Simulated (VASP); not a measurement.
```
Al2MgGe2
1.0
    4.09356     0.00000     0.00000
   -2.04678     3.54513     0.00000
    0.00000     0.00000     6.75412
Mg Al Ge
1 2 2
Cartesian
  0.00000   0.00000   0.00000
  2.04678   1.18171   2.48275
  0.00000   2.36342   4.27137
  2.04678   1.18171   5.11253
  0.00000   2.36342   1.64159
```

Calculation: PBE GGA, VASP's PBE PAW potentials (set 64) (plane waves; VASP 6.6.1). Numerical set-up: 400 eV cut-off, 8×8×4 Γ-centred mesh, first-order Methfessel-Paxton smearing of 0.10 eV, potentials Mg Al Ge_d.

Question: Which forces act on the atoms, in eV/Å?

Answer: 
| atom | Fx | Fy | Fz |
|---|---|---|---|
| Mg1 | 0.000 | 0.000 | 0.000 |
| Al2 | 0.000 | 0.000 | 0.023 |
| Al3 | 0.000 | 0.000 | -0.023 |
| Ge4 | 0.000 | 0.000 | 0.296 |
| Ge5 | 0.000 | 0.000 | -0.296 |

Question: Give the stress tensor in GPa (positive for a compressed cell).

Answer: 
```
2.01  0.00  0.00
0.00  2.01  0.00
0.00  0.00  1.39
```
The pressure is its mean diagonal, 1.81 GPa.

The structure comes from a computed database's Al2MgGe2 entry (P-3m1); how it stands against other phases isn't given here. The cell was not relaxed at this level.
